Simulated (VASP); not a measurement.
These are PBE GGA with D3 dispersion (Becke-Johnson damping), VASP's PBE PAW potentials (set 64) (plane waves; VASP) values and carry that method's errors.

VASP input:

### KPOINTS
```
k-points along high-symmetry lines
15
Line-mode
Reciprocal
  0.000000   0.000000   0.000000 ! GAMMA
  0.500000   0.000000   0.500000 ! X

  0.500000   0.000000   0.500000 ! X
  0.625000   0.250000   0.625000 ! U

  0.375000   0.375000   0.750000 ! K
  0.000000   0.000000   0.000000 ! GAMMA

  0.000000   0.000000   0.000000 ! GAMMA
  0.500000   0.500000   0.500000 ! L

  0.500000   0.500000   0.500000 ! L
  0.500000   0.250000   0.750000 ! W

  0.500000   0.250000   0.750000 ! W
  0.500000   0.000000   0.500000 ! X
```

### POSCAR
```
NbC
1
    0.0000000000     2.2236926531     2.2236926531
    2.2236926531    -0.0000000000     2.2236926531
    2.2236926531     2.2236926531    -0.0000000000
Nb C
1 1
Direct
  0.0000000000   0.0000000000   0.0000000000
  0.5000000000   0.5000000000   0.5000000000
```

### INCAR
```
SYSTEM=NbC
PREC=Accurate; ENCUT=520; LREAL=.FALSE.
LASPH=.TRUE.; ICHARG=11
EDIFF=1E-7; NELM=100; ALGO=Normal
LMAXMIX=4
ISMEAR=0; SIGMA=0.05
GGA=PE; IVDW=12
LWAVE=.FALSE.; LCHARG=.FALSE.; LORBIT=11
```

POTCAR, in this order: Nb_sv C (PBE.64 set). Program: vasp_std. Read from the step before: CHGCAR.

What will the output report for the number of irreducible k-points (NKPTS), largest plane-wave count, number of space-group operations, FFT grid (NGX, NGY, NGZ)?

- number of irreducible k-points (NKPTS) = 90
- largest plane-wave count = 609
- number of space-group operations = 48
- FFT grid (NGX, NGY, NGZ) = 24 × 24 × 24

The compound is NbC in the rock salt structure. It was relaxed first. The electron count is odd and the run is not spin-polarised, which forces a metal.
